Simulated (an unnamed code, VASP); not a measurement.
# Mo (Mo wire along [100], 9 atoms a period): VASP beside the unnamed code, part 2 of 2

One calculation is typed for both programs; each brings its own data sets. How far apart do they land? Of the first pair: The structure shown is the start of the unnamed-code relaxation below; VASP solves that cell, so the two are compared at the walk's first step.

VASP 6.6.1 and the unnamed code.

So far: The starting structure; the unnamed code: relaxation, PBE; VASP: single point, PBE, start cell, pair 1.

**4. Differences**

Known differences besides the potentials themselves: the cutoff is 420 eV in the unnamed code and 400 eV in VASP. Total energies have different zeros and are not compared.

Forces (eV/Å; atoms numbered as in POSCAR):

```
atom        unnamed x, y, z           VASP x, y, z
 Mo1    2.739, 0.000, 0.000    2.712, 0.000, 0.000
 Mo2    0.000, 2.739, 0.000    0.000, 2.712, 0.000
 Mo3    0.000, 0.000, 0.000    0.000, 0.000, 0.000
 Mo4   0.000, -2.739, 0.000   0.000, -2.712, 0.000
 Mo5   -2.739, 0.000, 0.000   -2.712, 0.000, 0.000
 Mo6    0.240, 0.240, 0.000    0.225, 0.225, 0.000
 Mo7   0.240, -0.240, 0.000   0.225, -0.225, 0.000
 Mo8   -0.240, 0.240, 0.000   -0.225, 0.225, 0.000
 Mo9  -0.240, -0.240, 0.000  -0.225, -0.225, 0.000
```

The forces differ by 13 meV/Å r.m.s., which is 1.3 % of the r.m.s. force of 1.051 eV/Å (both taken over all components).

**5. The unnamed code: relaxation, PBE**

This run makes the geometry at which the two programs are then compared. The cell compared in this pair holds 527.05 Å³, against 543.94 Å³ for the pair before.

The structure compared here is the end of the unnamed-code relaxation.

This is the run of step 2 again, met here at its other cell.

**6. VASP: single point, PBE, cell relaxed in part, pair 2**

The same cell, functional, mesh and smearing now go to VASP, with its own data sets.

Contents of INCAR:

```
SYSTEM = Mo
PREC = Accurate
ENCUT = 500
EDIFF = 1E-06
NELM = 120
ISMEAR = -1
SIGMA = 0.05
LREAL = .FALSE.
ALGO = Normal
GGA = PE
NBANDS = 78
LASPH = .TRUE.
LORBIT = 11
LWAVE = .FALSE.
LCHARG = .FALSE.
ISIF = 2
GGA_COMPAT = .FALSE.
KPAR = 2
```

Contents of POSCAR:

```
Mo
1.0
   13.1200000000      0.0000000000      0.0000000000
    0.0000000000     13.1200000000      0.0000000000
    0.0000000000      0.0000000000      3.0618581026
Mo
9
Direct
    0.2799005941      0.5000000000      0.0000000000
    0.5000000000      0.2799005941      0.0000000000
    0.5000000000      0.5000000000      0.0000000000
    0.5000000000      0.7200994059      0.0000000000
    0.7200994059      0.5000000000      0.0000000000
    0.3784521333      0.3784521333      0.5000000000
    0.3784521333      0.6215478667      0.5000000000
    0.6215478667      0.3784521333      0.5000000000
    0.6215478667      0.6215478667      0.5000000000
```

Contents of KPOINTS:

```
Automatic mesh
0
Gamma
1 1 26
0 0 0
```

The projector-augmented-wave data sets are Mo_sv (PBE family, release 64).

On the command line:

```console
mpirun -np 2 vasp_std
```

Numbers of over 12 decimals in the logs are rounded to 6 here.

The log of the run:

```text
[... set-up lines as in an earlier step ...]
 entering main loop
       N       E                     dE             d eps       ncg     rms          rms(c)
DAV:   1     0.115476541382E+04    0.11548E+04   -0.77539E+04  3144   0.136E+03
DAV:   2    -0.412109951387E+02   -0.11960E+04   -0.11593E+04  2522   0.399E+02
DAV:   3    -0.916221578792E+02   -0.50411E+02   -0.47653E+02  2816   0.653E+01
DAV:   4    -0.939247025377E+02   -0.23025E+01   -0.22110E+01  2936   0.993E+00
[...]
DAV:  21    -0.848358108144E+02   -0.17009E-04   -0.31883E-06  1944   0.700E-03    0.133E-03
DAV:  22    -0.848358121243E+02   -0.13099E-05   -0.44444E-07  1560   0.176E-03    0.122E-03
DAV:  23    -0.848358120578E+02    0.66437E-07   -0.79433E-08  1408   0.116E-03
   1 F= -.84835812E+02 E0= -.84789824E+02  d E =-.919752E-01
```

Hardware: 2 MPI ranks of Intel Xeon Platinum 8259CL at 2.50GHz (Skylake/Cascade Lake), shared host.

Parts of OUTCAR (step 6):

```text
  Total        0.4320392      0.4320392      0.4877491      0.0000000      0.0000000      0.0000000
  in kB        1.3133516      1.3133516      1.4827035      0.0000000      0.0000000      0.0000000
  external PRESSURE =       1.3698022 kB  Pullay stress =       0.0000000 kB

 POSITION                                       TOTAL-FORCE (eV/Angst)
 -----------------------------------------------------------------------------------
      3.67230      6.56000      0.00000        -0.044082      0.000000     -0.000000
      6.56000      3.67230      0.00000         0.000000     -0.044082      0.000000
      6.56000      6.56000      0.00000         0.000000      0.000000     -0.000000
      6.56000      9.44770      0.00000         0.000000      0.044082     -0.000000
      9.44770      6.56000      0.00000         0.044082      0.000000     -0.000000
      4.96529      4.96529      1.53093        -0.019581     -0.019581     -0.000000
      4.96529      8.15471      1.53093        -0.019581      0.019581     -0.000000
      8.15471      4.96529      1.53093         0.019581     -0.019581      0.000000
      8.15471      8.15471      1.53093         0.019581      0.019581     -0.000000
 -----------------------------------------------------------------------------------
    total drift:                                0.000000      0.000000      0.000000

  FREE ENERGIE OF THE ION-ELECTRON SYSTEM (eV)
  ---------------------------------------------------
  free  energy   TOTEN  =       -84.8358120578 eV

  energy  without entropy=      -84.7438368124  energy(sigma->0) =      -84.78982444

[... 1 part as in an earlier step ...]

[... 2 further parts left out ...]
[key lines of the parts left out:]
E-fermi :   0.5061
```

**7. Differences**

What differs besides the data sets and the points named for the pairs above, as far as they apply: the cutoff is 420 eV in the unnamed code and 500 eV in VASP; the unnamed code's pressure holds a Pulay correction, VASP's none. Total energies have different zeros and are not compared.

The two programs side by side:

```csv
quantity,unnamed code,VASP,difference
pressure (GPa),0.01,0.14,-0.12
```

Forces (eV/Å; atoms numbered as in POSCAR):

| atom | unnamed code x, y, z | VASP x, y, z |
| --- | --- | --- |
| Mo1 | 0.001, 0.000, 0.000 | -0.044, 0.000, 0.000 |
| Mo2 | 0.000, 0.001, 0.000 | 0.000, -0.044, 0.000 |
| Mo3 | 0.000, 0.000, 0.000 | 0.000, 0.000, 0.000 |
| Mo4 | 0.000, -0.001, 0.000 | 0.000, 0.044, 0.000 |
| Mo5 | -0.001, 0.000, 0.000 | 0.044, 0.000, 0.000 |
| Mo6 | 0.004, 0.004, 0.000 | -0.020, -0.020, 0.000 |
| Mo7 | 0.004, -0.004, 0.000 | -0.020, 0.020, 0.000 |
| Mo8 | -0.004, 0.004, 0.000 | 0.020, -0.020, 0.000 |
| Mo9 | -0.004, -0.004, 0.000 | 0.020, 0.020, 0.000 |

The forces differ by 22 meV/Å r.m.s., where the r.m.s. force is 0.002 eV/Å in the unnamed code and 0.020 eV/Å in VASP: the atoms lie near their places of rest in the unnamed code, so a percentage would say little (all taken over all components).

**8. Summary of results**

```
r.m.s. force difference (single point, PBE, start cell, pair 1)           : 1.3 % of the r.m.s. force
r.m.s. force difference (single point, PBE, cell relaxed in part, pair 2) : 22 meV/Å
```

**Reading.** The r.m.s. force difference is 22 meV/Å (single point, PBE, cell relaxed in part, pair 2), beyond the 12 meV/Å picked in this series as the mark of a large difference. What causes the difference of the single point, PBE, cell relaxed in part, pair 2 pair stays open here. Such differences can come from data sets, numerical settings and the points named under the comparisons, not from the functional's error against experiment.

[Lines on the potential files, build, host, timing and source positions are cut from VASP's logs without a mark.]

[Logs are printed without paths, hosts, clocks, repeated set-up lines and the standing remarks that a program may print on its own settings, such as how far it seeks lower states.]

[Hosts, paths, dates, database ids (printed as entryN), source tags and the programs' standing remarks are cut or masked in the printed files.]

[VASP runs that did not converge can be left out without a line of their own.]
